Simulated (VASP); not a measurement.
## Gap of AsN, level by level

How does the gap of AsN depend on the functional? The levels: PBE, LDA, PBEsol, r2SCAN, TB-mBJ, HSE06, LAK, HSEsol and PBE + SOC. The cell is invented: it takes the structure of a Materials Project entry for AsP (space group 160 there), with some of its atoms replaced by other elements, volume scaled by an estimate. It may not be a known or stable phase. LASPH is on for some levels and off for others; the table marks which.

Method: PBE; plane waves and PAW (As, N), in the first sound run; inputs show where later runs differ, in VASP 6.6.1.

## Step 1: The starting structure

Before any relaxation, the start is as follows. The structure is trigonal, space group R3m (No. 160). Conventional cell: a = 3.336 Å, b = 3.336 Å, c = 9.032 Å, α = 90.00°, β = 90.00°, γ = 120.00°. As has 3 N at 2.22 Å nearest. Nearest to N lie 3 As at 2.22 Å. It derives from AsP. It takes the structure of a Materials Project entry for AsP (space group 160 there), with some of its atoms replaced by other elements, volume scaled by an estimate. Farther neighbours and most contacts between anions are not listed.

Structure file:

```
As N
1.0
     1.66780    0.96291    3.01067
    -1.66780    0.96291    3.01067
     0.00000   -1.92581    3.01067
As N
1 1
Direct
  0.22748 0.22748 0.22748
  0.77252 0.77252 0.77252
```

## Step 2: Rough relaxation of the start cell

The start is only an estimate, so a cheap relaxation brings it near a minimum before any careful run. PBE, the usual starting point, adds the gradient of the density.

The input, INCAR:

```
SYSTEM = AsN
PREC = Normal
ENCUT = 520
EDIFF = 1E-05
NELM = 60
ISMEAR = -1
SIGMA = 0.05
LREAL = .FALSE.
ALGO = Fast
GGA = PE
NBANDS = 11
LORBIT = 11
LWAVE = .FALSE.
LCHARG = .FALSE.
KPAR = 4
IBRION = 2
NSW = 40
ISIF = 3
EDIFFG = -0.04
```

The input, POSCAR:

```
AsN
1.0
    1.6678000000      0.9629050000      3.0106720000
   -1.6678000000      0.9629050000      3.0106720000
    0.0000000000     -1.9258100000      3.0106720000
As N
1 1
Direct
    0.2274770000      0.2274770000      0.2274770000
    0.7725230000      0.7725230000      0.7725230000
```

The input, KPOINTS:

```
Automatic mesh
0
Gamma
6 6 6
0 0 0
```

PAW data sets: As and N (PBE family, release 64).

The run is started by

```console
$ mpirun -np 4 vasp_std
```

Log:

```text
[banner, memory and clock lines left out]
running    4 mpi-ranks, on    1 nodes
 distrk:  each k-point on    1 cores,    4 groups
 distr:  one band on    1 cores,    1 groups

 POSCAR found type information on POSCAR AsN
 POSCAR found :  2 types and       2 ions
 LDA part: xc-table for (Slater+PW92), standard interpolation
 POSCAR, INCAR and KPOINTS ok, starting setup
 FFT: planning ... GRIDC
 FFT: planning ... GRID_SOFT
 FFT: planning ... GRID
 WAVECAR not read
 entering main loop
       N       E                     dE             d eps       ncg     rms          rms(c)
DAV:   1     0.262874064344E+02    0.26287E+02   -0.50225E+03   712   0.811E+02
DAV:   2    -0.110347573119E+02   -0.37322E+02   -0.36012E+02   939   0.145E+02
DAV:   3    -0.125588001171E+02   -0.15240E+01   -0.15198E+01   872   0.302E+01
DAV:   4    -0.125647987801E+02   -0.59987E-02   -0.59979E-02   779   0.212E+00
DAV:   5    -0.125648180791E+02   -0.19299E-04   -0.19299E-04   854   0.118E-01    0.746E+00
RMM:   6    -0.115828241078E+02    0.98199E+00   -0.27696E+00   704   0.943E+00    0.464E+00
RMM:   7    -0.112367387512E+02    0.34609E+00   -0.33073E-01   704   0.518E+00    0.186E+00
RMM:   8    -0.112341484670E+02    0.25903E-02   -0.72564E-02   704   0.217E+00    0.618E-01
RMM:   9    -0.112277554938E+02    0.63930E-02   -0.70626E-03   704   0.884E-01    0.115E-01
RMM:  10    -0.112278608391E+02   -0.10535E-03   -0.12586E-03   704   0.232E-01    0.575E-02
RMM:  11    -0.112278078410E+02    0.52998E-04   -0.11727E-04   704   0.929E-02    0.255E-02
RMM:  12    -0.112278023293E+02    0.55117E-05   -0.12196E-05   525   0.282E-02
   1 F= -.11227802E+02 E0= -.11227171E+02  d E =-.112278E+02
 curvature:   0.00 expect dE= 0.000E+00 dE for cont linesearch  0.000E+00
 trial: gam= 0.00000 g(F)=  0.241E+00 g(S)=  0.576E+00 ort = 0.000E+00 (trialstep = 0.100E+01)
 search vector abs. value=  0.817E+00
 bond charge predicted
       N       E                     dE             d eps       ncg     rms          rms(c)
DAV:   1    -0.122871932035E+02   -0.10594E+01   -0.53073E+01   716   0.602E+01    0.664E+00
RMM:   2    -0.115501805060E+02    0.73701E+00   -0.16578E+00   704   0.104E+01    0.260E+00
RMM:   3    -0.114478899398E+02    0.10229E+00   -0.13932E-01   704   0.462E+00    0.140E+00
RMM:   4    -0.114056056947E+02    0.42284E-01   -0.84070E-02   704   0.206E+00    0.279E-01
RMM:   5    -0.114052537475E+02    0.35195E-03   -0.56114E-03   704   0.755E-01    0.192E-01
RMM:   6    -0.114052237967E+02    0.29951E-04   -0.50502E-04   704   0.200E-01    0.900E-02
RMM:   7    -0.114052091189E+02    0.14678E-04   -0.84883E-05   704   0.114E-01    0.182E-02
RMM:   8    -0.114052088691E+02    0.24981E-06   -0.22155E-05   585   0.380E-02
   2 F= -.11405209E+02 E0= -.11404607E+02  d E =-.177407E+00
[... from here on, the cycles between the ionic steps are left out ...]
   3 F= -.11513868E+02 E0= -.11513266E+02  d E =-.286065E+00
   4 F= -.11513914E+02 E0= -.11513313E+02  d E =-.286111E+00
   5 F= -.11548243E+02 E0= -.11547057E+02  d E =-.343291E-01
   6 F= -.11577495E+02 E0= -.11576321E+02  d E =-.635814E-01
   7 F= -.11599850E+02 E0= -.11598849E+02  d E =-.223546E-01
   8 F= -.11632361E+02 E0= -.11631334E+02  d E =-.548662E-01
   9 F= -.11668243E+02 E0= -.11667144E+02  d E =-.358818E-01
  10 F= -.11695227E+02 E0= -.11693697E+02  d E =-.628653E-01
  11 F= -.11695320E+02 E0= -.11693810E+02  d E =-.629588E-01
  12 F= -.11697187E+02 E0= -.11695618E+02  d E =-.186684E-02
  13 F= -.11697340E+02 E0= -.11695700E+02  d E =-.202019E-02
  14 F= -.11697485E+02 E0= -.11695872E+02  d E =-.216457E-02
 curvature:  -1.87 expect dE=-0.579E-02 dE for cont linesearch -0.516E-05
 trial: gam= 0.65347 g(F)=  0.281E-02 g(S)=  0.275E-03 ort =-0.166E-03 (trialstep = 0.917E+00)
 search vector abs. value=  0.714E-02
 bond charge predicted
       N       E                     dE             d eps       ncg     rms          rms(c)
DAV:   1    -0.117027993106E+02   -0.53160E-02   -0.62480E-01   710   0.580E+00    0.403E-01
RMM:   2    -0.116996399418E+02    0.31594E-02   -0.88831E-03   704   0.783E-01    0.133E-01
RMM:   3    -0.116989512993E+02    0.68864E-03   -0.84362E-04   704   0.265E-01    0.787E-02
RMM:   4    -0.116987420345E+02    0.20926E-03   -0.63365E-04   704   0.168E-01    0.243E-02
RMM:   5    -0.116987475196E+02   -0.54851E-05   -0.44223E-05   699   0.629E-02
  15 F= -.11698748E+02 E0= -.11697084E+02  d E =-.126289E-02
 trial-energy change:   -0.001263  1 .order   -0.001261   -0.002733    0.000211
 step:   0.8508(harm=  0.8508)  dis= 0.00913  next Energy=   -11.698753 (dE=-0.127E-02)
 reached required accuracy - stopping structural energy minimisation
```

Wall time 11 s (4 MPI ranks of Intel Xeon Platinum 8488C (Sapphire Rapids), shared host); peak memory 0.56 GiB; 39 s of CPU time.

Lines that name or quote the potential files are left out of all logs, and their timing lines are given in words.

OUTCAR, selected parts (step 2):

```text
ion  position               nearest neighbor table
   1  0.227  0.227  0.227-   2 2.22   2 2.22   2 2.22
   2  0.773  0.773  0.773-   1 2.22   1 2.22   1 2.22

  LATTYP: Found a trigonal (rhomboedric) cell.
 ALAT       =     3.5739178461
 COS(alpha) =     0.5644591120

 Subroutine GETGRP returns: Found  6 space group operations
 (whereof  6 operations were pure point group operations)

The static configuration has the point symmetry C_3v.

 Found     32 irreducible k-points:

   k-points           NKPTS =     32   k-points in BZ     NKDIM =     32   number of bands    NBANDS=     11

   dimension x,y,z NGX =    20 NGY =   20 NGZ =   20
   dimension x,y,z NGXF=    40 NGYF=   40 NGZF=   40

   ENCUT  =  520.0 eV  38.22 Ry    6.18 a.u.   6.65  6.65  6.65*2*pi/ulx,y,z

   NELECT =      10.0000    total number of electrons

 k-points in reciprocal lattice and weights: Automatic mesh
   0.00000000  0.00000000  0.00000000       0.005
   0.16666667 -0.00000000 -0.00000000       0.028
   0.33333333 -0.00000000  0.00000000       0.028
   0.50000000 -0.00000000  0.00000000       0.014
   0.16666667  0.16666667  0.00000000       0.028
   0.33333333  0.16666667  0.00000000       0.056
   0.50000000  0.16666667 -0.00000000       0.056
  -0.33333333  0.16666667 -0.00000000       0.056
  -0.16666667  0.16666667  0.00000000       0.028
[...]
-0.33333333  0.50000000  0.33333333       0.028
   0.50000000  0.50000000  0.50000000       0.005

 average (electrostatic) potential at core
       1 -50.6839       2 -64.2381

 E-fermi :   5.3727

 k-point     1 :       0.0000    0.0000    0.0000
  band No.  band energies     occupation
      1     -13.4398      2.00000
      2      -2.3799      2.00000
      3       2.2881      2.00000
      4       2.4473      2.00000
      5       2.4473      2.00000
      6       7.1698      0.00000
      7      10.3315      0.00000
      8      10.3315      0.00000
      9      15.3533      0.00000
     10      18.4327      0.00000
    ...

 k-point     2 :       0.1667   -0.0000   -0.0000
  band No.  band energies     occupation
      1     -12.9584      2.00000
      2      -2.7183      2.00000
      3       0.8485      2.00000
      4       1.9554      2.00000
      5       2.8463      2.00000
      6       7.9031      0.00000
      7       9.4299      0.00000
      8      10.5872      0.00000
      9      14.1579      0.00000
     10      16.7041      0.00000
    ...

 k-point     3 :       0.3333   -0.0000    0.0000
  band No.  band energies     occupation
      1     -11.6398      2.00000
      2      -4.7342      2.00000
      3       0.3262      2.00000
      4       1.1517      2.00000
      5       3.7230      2.00000
      6       6.0805      0.00000
      7       9.3343      0.00000
      8      10.5669      0.00000
      9      13.9469      0.00000
     10      15.9791      0.00000
    ...

  Total        0.0484614      0.0484614      0.0052628      0.0000000      0.0000000      0.0000000
  in kB        2.6493948      2.6493958      0.2877173      0.0000000      0.0000000      0.0000000
  external PRESSURE =       1.8621693 kB  Pullay stress =       0.0000000 kB

  energy-cutoff  :      520.00
  volume of cell :       29.31
      direct lattice vectors                 reciprocal lattice vectors
     1.511439865  0.872630373  3.703286752     0.330810383  0.190993428  0.090010133
    -1.511439865  0.872630373  3.703286752    -0.330810383  0.190993428  0.090010133
    -0.000000000 -1.745260747  3.703286752     0.000000000 -0.381986857  0.090010133

 POSITION                                       TOTAL-FORCE (eV/Angst)
 -----------------------------------------------------------------------------------
     -0.00000      0.00000      2.32845        -0.000000     -0.000000      0.013469
     -0.00000      0.00000      8.78141         0.000000      0.000000     -0.013469
 -----------------------------------------------------------------------------------
    total drift:                                0.000000      0.000010      0.003315

  FREE ENERGIE OF THE ION-ELECTRON SYSTEM (eV)
  ---------------------------------------------------
  free  energy   TOTEN  =       -11.6987475196 eV

  energy  without entropy=      -11.6954208345  energy(sigma->0) =      -11.69708418

 reached required accuracy - stopping structural energy minimisation

 total charge
# of ion       s       p       d       tot
------------------------------------------
    1        1.308   1.270   0.113   2.692
    2        1.300   2.311   0.000   3.611
--------------------------------------------------
tot          2.609   3.582   0.113   6.303

[... 3 further parts left out ...]
```

CONTCAR:

```
AsN
   1.00000000000000
     1.5114398648476066    0.8726303734838460    3.7032867518177017
    -1.5114398648476066    0.8726303734838460    3.7032867518177017
    -0.0000000000000000   -1.7452607469676920    3.7032867518177017
  As              N
     1     1
Direct
     0.2095845237971177    0.2095845237971177    0.2095845237971177
     0.7904154762028823    0.7904154762028823    0.7904154762028823
```

The k-mesh is coarse for a metal. The bonds form layers, held to each other by dispersion, which PBE lacks, so the spacing between them is unreliable. This relaxation is a rough one on cheap settings, only to bring the start near its minimum. The run keeps the 6 symmetry operations of its start, so it cannot find a distortion of lower symmetry.

The steps of the relaxation:

```
step  energy less that of the first step (eV)  largest force (eV/Å)  pressure (GPa)  volume (Å³)
   1                                   0.0000                1.5803          -15.46        29.01
   2                                  -0.1774                0.4681           18.54        23.52
   3                                  -0.2861                0.4898            2.14        25.39
   4                                  -0.2861                0.4606            2.59        25.32
   5                                  -0.3204                0.1933            2.39        25.74
   6                                  -0.3497                0.5025            2.82        26.64
   7                                  -0.3720                0.4150            0.87        27.23
   8                                  -0.4046                0.1457           -3.61        29.03
   9                                  -0.4404                0.0858           -1.97        28.91
  10                                  -0.4674                0.0821            1.25        28.59
  11                                  -0.4675                0.0699            1.08        28.61
  12                                  -0.4694                0.1338            0.38        28.91
  13                                  -0.4695                0.1946           -0.28        29.20
  14                                  -0.4697                0.1708           -0.03        29.09
  15                                  -0.4709                0.0135            0.19        29.31
```

```
     cell as run  before  after   change
           a (Å)   3.574  4.094  +14.6 %
           b (Å)   3.574  4.094  +14.6 %
           c (Å)   3.574  4.094  +14.6 %
           α (°)   55.64  43.33  -22.1 %
           β (°)   55.64  43.33  -22.1 %
           γ (°)   55.64  43.33  -22.1 %
volume (Å³/atom)   14.50  14.65   +1.0 %
```

The atoms that moved most (Å, as changes of fractional coordinates times the final cell):

```csv
atom,dx,dy,dz,length
As1,0.000,0.000,-0.199,0.199
N2,0.000,0.000,0.199,0.199
```

Final coordinates:

```xyz
2
Lattice="1.5114 0.8726 3.7033 -1.5114 0.8726 3.7033 0.0000 -1.7453 3.7033" Properties=species:S:1:pos:R:3 pbc="T T T"
As    0.0000    0.0000    2.3285
N     0.0000    0.0000    8.7814
```

This step gave:

```
electrons                              : 10
bands                                  : 11
irreducible k-points                   : 32
symmetry operations                    : 6
free energy (TOTEN)                    : -11.70 eV
energy at zero smearing                : -11.70 eV
Fermi energy                           : 5.373 eV
pressure                               : 0.1862 GPa
metallic, judged on the points sampled : yes
SCF cycles over all ionic steps        : 94
```

It ends with a largest force of 0.013 eV/Å and a pressure of 0.19 GPa.

(Continued in part 2 of 6.)

[Lines on the potential files, build, host, timing and source positions are cut from VASP's logs without a mark.]

[Logs are printed without paths, hosts, clocks, repeated set-up lines and the standing remarks that a program may print on its own settings, such as how far it seeks lower states.]

[Hosts, paths, dates, database ids (printed as entryN), source tags and the programs' standing remarks are cut or masked in the printed files.]

[A measured line is paired with the nearest computed mode of its activity, which favours agreement.]

[In band tables of VASP the shares of atoms and orbitals are scaled to a sum of 1 inside the atoms' spheres.]
